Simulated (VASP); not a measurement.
These are revPBE GGA, VASP's PBE PAW potentials (set 64) (plane waves; VASP) values and carry that method's errors.

The input files of a VASP run:

### KPOINTS
```
Automatic mesh
0
Gamma
6 6 1
0 0 0
```

### INCAR
```
! general
SYSTEM   =  CdI2
PREC     =  Accurate
ENCUT    =  300   ! plane-wave cut-off (eV)
LREAL    =  .FALSE.
LASPH    =  .TRUE.

! electronic loop
EDIFF    =  1E-6   ! SCF stop (eV)
NELM     =  100   ! most electronic steps
ALGO     =  Normal   ! blocked Davidson
LMAXMIX  =  4

! smearing
ISMEAR   =  0   ! Gaussian
SIGMA    =  0.01   ! width (eV)

! functional
GGA      =  RE   ! revPBE

! ions
ISIF     =  2

! output
LWAVE    =  .FALSE.
LCHARG   =  .FALSE.
```

### POSCAR
```
CdI2
1
    4.2355200000     0.0000000000     0.0000000000
   -2.1177600000     3.6680680000     0.0000000000
    0.0000000000     0.0000000000    21.5759490000
Cd I
3 6
Direct
  0.6666670000   0.3333330000   0.3331200000
  0.3333330000   0.6666670000   0.6668800000
  0.0000000000   0.0000000000   0.0000000000
  0.3333330000   0.6666670000   0.0788700000
  0.6666670000   0.3333330000   0.9211300000
  0.3333330000   0.6666670000   0.4117000000
  0.6666670000   0.3333330000   0.5883000000
  0.0000000000   0.0000000000   0.2544000000
  0.0000000000   0.0000000000   0.7456000000
```

POTCAR, in this order: Cd I (PBE.64 set). Program: vasp_std.

At this cut-off the stress carries a Pulay error, which pulls relaxed volumes low.

Question: Predict the energy per atom (σ→0), pressure.

Answer: 
The energy per atom (σ→0) is -1.557 eV/atom. The pressure is 3.20 GPa.

File OSZICAR:
```
...
DAV:   8    -0.140089100592E+02    0.67496E-01   -0.33571E-01   680   0.372E+00    0.166E+00
DAV:   9    -0.140092140554E+02   -0.30400E-03   -0.20868E-02   736   0.602E-01    0.878E-01
DAV:  10    -0.140088905082E+02    0.32355E-03   -0.30353E-03   734   0.238E-01    0.252E-01
DAV:  11    -0.140087474181E+02    0.14309E-03   -0.50189E-04   744   0.128E-01    0.116E-01
DAV:  12    -0.140087830225E+02   -0.35604E-04   -0.16604E-04   760   0.576E-02    0.218E-02
DAV:  13    -0.140087920350E+02   -0.90125E-05   -0.10063E-05   752   0.161E-02    0.237E-02
DAV:  14    -0.140087927636E+02   -0.72863E-06   -0.13578E-06   488   0.575E-03
   1 F= -.14008793E+02 E0= -.14008793E+02  d E =-.156918E-31
```

The structure comes from a computed database's CdI2 entry, with the cell rescaled, so the pressure also reflects that choice of volume; how it stands against other phases isn't given here. The cell was not relaxed at this level. CdI2 is layered, and revPBE without a dispersion correction misses much of the attraction between the layers, which makes the pressure at this fixed cell too high.
